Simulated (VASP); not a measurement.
Computed with PBE GGA, VASP's PBE PAW potentials (set 64) (plane waves; VASP).

VASP input:

File KPOINTS:
```
Regular mesh
0
gamma
  8 6 1
0 0 0
```

**POSCAR**
```
HfC(110) slab
1
    3.2861219643     0.0000000000     0.0000000000
    0.0000000000     4.6472789078     0.0000000000
    0.0000000000     0.0000000000    31.4541427768
Hf C
10 10
Direct
  0.0000000000   0.0000000000   0.2695977758
  0.5000000000   0.5000000000   0.3163141431
  0.0000000000   0.0000000000   0.3711053260
  0.5000000000   0.5000000000   0.4217478844
  0.0000000000   0.0000000000   0.4742692126
  0.5000000000   0.5000000000   0.5257307874
  0.0000000000   0.0000000000   0.5782521156
  0.5000000000   0.5000000000   0.6288946740
  0.0000000000   0.0000000000   0.6836858569
  0.5000000000   0.5000000000   0.7304022242
  0.5000000000   0.0000000000   0.3149037957
  0.0000000000   0.5000000000   0.2668807788
  0.5000000000   0.0000000000   0.4210519548
  0.0000000000   0.5000000000   0.3694073339
  0.5000000000   0.0000000000   0.5259973163
  0.0000000000   0.5000000000   0.4740026837
  0.5000000000   0.0000000000   0.6305926661
  0.0000000000   0.5000000000   0.5789480452
  0.5000000000   0.0000000000   0.7331192212
  0.0000000000   0.5000000000   0.6850962043
```

INCAR:
```
ALGO=Normal
DIPOL=0.5 0.5 0.5
EDIFF=1E-6
ENCUT=450
GGA=PE
IDIPOL=3
ISMEAR=1
LASPH=T
LCHARG=F
LDIPOL=T
LMAXMIX=6
LORBIT=11
LREAL=Auto
LVHAR=T
LWAVE=F
NELM=100
NELMIN=4
PREC=Normal
SIGMA=0.1
SYSTEM=HfC(110) slab
```

POTCAR, in this order: Hf_pv C (PBE.64 set). Program: vasp_std. Read from the step before: WAVECAR.

The run wrote:

**OUTCAR**
```
 ion  position               nearest neighbor table
   1  0.000  0.000  0.270-  11 2.17  11 2.17  12 2.33  12 2.33   3 3.19   2 3.20   2 3.20   2 3.20
                             2 3.20
   2  0.500  0.500  0.316-  12 2.26  12 2.26  11 2.32  11 2.32  14 2.34  14 2.34   1 3.20   1 3.20
                             1 3.20   1 3.20   4 3.32   3 3.33   3 3.33   3 3.33   3 3.33
   3  0.000  0.000  0.371-  13 2.27  13 2.27  14 2.32  14 2.32  11 2.41  11 2.41   1 3.19   5 3.24
                             4 3.26   4 3.26   4 3.26   4 3.26   2 3.33   2 3.33   2 3.33   2 3.33
   4  0.500  0.500  0.422-  13 2.32  13 2.32  16 2.32  16 2.32  14 2.33  14 2.33   3 3.26   3 3.26
                             3 3.26   3 3.26   6 3.27   5 3.29   5 3.29   5 3.29   5 3.29   2 3.32
   5  0.000  0.000  0.474-  15 2.31  15 2.31  16 2.32  16 2.32  13 2.35  13 2.35   3 3.24   7 3.27
                             6 3.27   6 3.27   6 3.27   6 3.27   4 3.29   4 3.29   4 3.29   4 3.29
   6  0.500  0.500  0.526-  16 2.31  16 2.31  15 2.32  15 2.32  18 2.35  18 2.35   8 3.24   4 3.27
                             5 3.27   5 3.27   5 3.27   5 3.27   7 3.29   7 3.29   7 3.29   7 3.29
   7  0.000  0.000  0.578-  18 2.32  18 2.32  15 2.32  15 2.32  17 2.33  17 2.33   8 3.26   8 3.26
                             8 3.26   8 3.26   5 3.27   6 3.29   6 3.29   6 3.29   6 3.29   9 3.32
   8  0.500  0.500  0.629-  18 2.27  18 2.27  17 2.32  17 2.32  20 2.41  20 2.41  10 3.19   6 3.24
                             7 3.26   7 3.26   7 3.26   7 3.26   9 3.33   9 3.33   9 3.33   9 3.33
   9  0.000  0.000  0.684-  19 2.26  19 2.26  20 2.32  20 2.32  17 2.34  17 2.34  10 3.20  10 3.20
                            10 3.20  10 3.20   7 3.32   8 3.33   8 3.33   8 3.33   8 3.33
  10  0.500  0.500  0.730-  20 2.17  20 2.17  19 2.33  19 2.33   8 3.19   9 3.20   9 3.20   9 3.20
                             9 3.20
  11  0.500  0.000  0.315-   1 2.17   1 2.17   2 2.32   2 2.32   3 2.41   3 2.41
  12  0.000  0.500  0.267-   2 2.26   2 2.26   1 2.33   1 2.33
  13  0.500  0.000  0.421-   3 2.27   3 2.27   4 2.32   4 2.32   5 2.35   5 2.35
  14  0.000  0.500  0.369-   3 2.32   3 2.32   4 2.33   4 2.33   2 2.34   2 2.34
  15  0.500  0.000  0.526-   5 2.31   5 2.31   6 2.32   6 2.32   7 2.32   7 2.32
  16  0.000  0.500  0.474-   6 2.31   6 2.31   5 2.32   5 2.32   4 2.32   4 2.32
  17  0.500  0.000  0.631-   8 2.32   8 2.32   7 2.33   7 2.33   9 2.34   9 2.34
  18  0.000  0.500  0.579-   8 2.27   8 2.27   7 2.32   7 2.32   6 2.35   6 2.35
  19  0.500  0.000  0.733-   9 2.26   9 2.26  10 2.33  10 2.33
  20  0.000  0.500  0.685-  10 2.17  10 2.17   9 2.32   9 2.32   8 2.41   8 2.41
  LATTYP: Found a simple orthorhombic cell.
 ALAT       =     3.2861219643
 B/A-ratio  =     1.4142137627
 C/A-ratio  =     9.5718123425
 Subroutine PRICEL returns:
 Original cell was already a primitive cell.
 Subroutine GETGRP returns: Found  8 space group operations
The static configuration has the point symmetry C_2v.
 The point group associated with its full space group is D_2h.
The dynamic configuration has the point symmetry C_2v.
 Subroutine INISYM returns: Found  8 space group operations
 Subroutine IBZKPT returns following result:
 Found     20 irreducible k-points:

 Following reciprocal coordinates:
            Coordinates               Weight
  0.000000  0.000000  0.000000      1.000000
  0.125000  0.000000  0.000000      2.000000
  0.250000  0.000000  0.000000      2.000000
  0.375000  0.000000  0.000000      2.000000
  0.500000  0.000000  0.000000      1.000000
  0.000000  0.166667  0.000000      2.000000
  0.125000  0.166667  0.000000      4.000000
  0.250000  0.166667  0.000000      4.000000
  0.375000  0.166667  0.000000      4.000000
  0.500000  0.166667  0.000000      2.000000
  0.000000  0.333333  0.000000      2.000000
  0.125000  0.333333  0.000000      4.000000
  0.250000  0.333333  0.000000      4.000000
  0.375000  0.333333  0.000000      4.000000
  0.500000  0.333333  0.000000      2.000000
  0.000000  0.500000  0.000000      1.000000
  0.125000  0.500000  0.000000      2.000000
  0.250000  0.500000  0.000000      2.000000
  0.375000  0.500000  0.000000      2.000000
  0.500000  0.500000  0.000000      1.000000
   k-points           NKPTS =     20   k-points in BZ     NKDIM =     20   number of bands    NBANDS=     84
   number of dos      NEDOS =    301   number of ions     NIONS =     20
   total plane-waves  NPLWV =  72576
   dimension x,y,z NGX =    18 NGY =   24 NGZ =  168
   dimension x,y,z NGXF=    36 NGYF=   48 NGZF=  336
   ions per type =              10  10
   PREC   = normal    normal or accurate (medium, high low for compatibility)
   ISTART =      1    job   : 0-new  1-cont  2-samecut
...
```

### OSZICAR
```
       N       E                     dE             d eps       ncg     rms          rms(c)
DAV:   1    -0.203645468073E+03   -0.20365E+03   -0.31882E-02  4576   0.822E-01    0.977E-01
DAV:   2    -0.203696094880E+03   -0.50627E-01   -0.31057E-01  4688   0.256E+00    0.245E+00
DAV:   3    -0.203632763208E+03    0.63332E-01   -0.13256E-01  4824   0.148E+00    0.266E-01
DAV:   4    -0.203633089621E+03   -0.32641E-03   -0.60406E-03  4064   0.169E-01    0.160E-01
DAV:   5    -0.203633187915E+03   -0.98294E-04   -0.23092E-04  3972   0.455E-02    0.152E-01
DAV:   6    -0.203633085102E+03    0.10281E-03   -0.96891E-05  4184   0.381E-02    0.958E-02
DAV:   7    -0.203633054327E+03    0.30775E-04   -0.62326E-05  4296   0.321E-02    0.383E-02
DAV:   8    -0.203633052580E+03    0.17474E-05   -0.26932E-05  4152   0.171E-02    0.116E-02
DAV:   9    -0.203633052807E+03   -0.22746E-06   -0.23302E-06  2808   0.488E-03
   1 F= -.20363305E+03 E0= -.20363182E+03  d E =-.368403E-02
```

**OUTCAR**
```
------------------------ aborting loop because EDIFF is reached ----------------------------------------
  FORCE on cell =-STRESS in cart. coord.  units (eV):
  Direction    XX          YY          ZZ          XY          YZ          ZX
  --------------------------------------------------------------------------------------
  Total        5.1407573     -9.6654074     -0.7358800      0.0000000      0.0000000      0.0000000
  in kB       17.1465762    -32.2381771     -2.4544676      0.0000000      0.0000000      0.0000000
  external PRESSURE =      -5.8486895 kB  Pullay stress =       0.0000000 kB
  volume of cell :      480.35
      direct lattice vectors                 reciprocal lattice vectors
     3.286121964  0.000000000  0.000000000     0.304310068  0.000000000  0.000000000
     0.000000000  4.647278908  0.000000000     0.000000000  0.215179683  0.000000000
     0.000000000  0.000000000 31.454142777     0.000000000  0.000000000  0.031792315
 POSITION                                       TOTAL-FORCE (eV/Angst)
 -----------------------------------------------------------------------------------
      0.00000      0.00000      8.47997         0.000000      0.000000      0.005993
      1.64306      2.32364      9.94939         0.000000      0.000000     -0.027182
      0.00000      0.00000     11.67280         0.000000      0.000000     -0.000188
      1.64306      2.32364     13.26572         0.000000      0.000000     -0.007442
      0.00000      0.00000     14.91773         0.000000      0.000000      0.012364
      1.64306      2.32364     16.53641         0.000000      0.000000     -0.012364
      0.00000      0.00000     18.18842         0.000000      0.000000      0.007442
      1.64306      2.32364     19.78134         0.000000      0.000000      0.000188
      0.00000      0.00000     21.50475         0.000000      0.000000      0.027182
      1.64306      2.32364     22.97418         0.000000      0.000000     -0.005993
      1.64306      0.00000      9.90503         0.000000      0.000000      0.023739
      0.00000      2.32364      8.39451         0.000000      0.000000      0.003499
      1.64306      0.00000     13.24383         0.000000      0.000000      0.008806
      0.00000      2.32364     11.61939         0.000000      0.000000      0.011339
      1.64306      0.00000     16.54479         0.000000      0.000000      0.012184
      0.00000      2.32364     14.90935         0.000000      0.000000     -0.012184
      1.64306      0.00000     19.83475         0.000000      0.000000     -0.011339
      0.00000      2.32364     18.21031         0.000000      0.000000     -0.008806
      1.64306      0.00000     23.05964         0.000000      0.000000     -0.003499
      0.00000      2.32364     21.54911         0.000000      0.000000     -0.023739
 -----------------------------------------------------------------------------------
    total drift:                                0.000000      0.000000     -0.000000
  FREE ENERGIE OF THE ION-ELECTRON SYSTEM (eV)
  ---------------------------------------------------
  free  energy   TOTEN  =      -203.6330528073 eV

  energy  without entropy=     -203.6293687796  energy(sigma->0) =     -203.63182480

 total charge

# of ion       s       p       d       tot
------------------------------------------
    1        0.339   6.463   1.695   8.498
    2        0.321   6.625   1.688   8.634
    3        0.312   6.612   1.661   8.584
    4        0.311   6.620   1.668   8.598
    5        0.310   6.620   1.665   8.595
    6        0.310   6.620   1.665   8.595
    7        0.311   6.620   1.668   8.598
    8        0.312   6.612   1.661   8.584
    9        0.321   6.625   1.688   8.634
   10        0.339   6.463   1.695   8.498
   11        0.877   1.545   0.000   2.423
   12        0.901   1.402   0.000   2.303
   13        0.875   1.527   0.000   2.402
   14        0.877   1.505   0.000   2.382
   15        0.875   1.519   0.000   2.395
   16        0.875   1.519   0.000   2.395
   17        0.877   1.505   0.000   2.382
   18        0.875   1.527   0.000   2.402
   19        0.901   1.402   0.000   2.303
   20        0.877   1.545   0.000   2.423
--------------------------------------------------
tot         11.998  80.876  16.753 109.627
```
(Selected blocks of OUTCAR.)

At this cut-off the stress carries a Pulay error, which pulls relaxed volumes low.

The cell is a thin slab with vacuum, built from HfC (rock salt): (110) face.
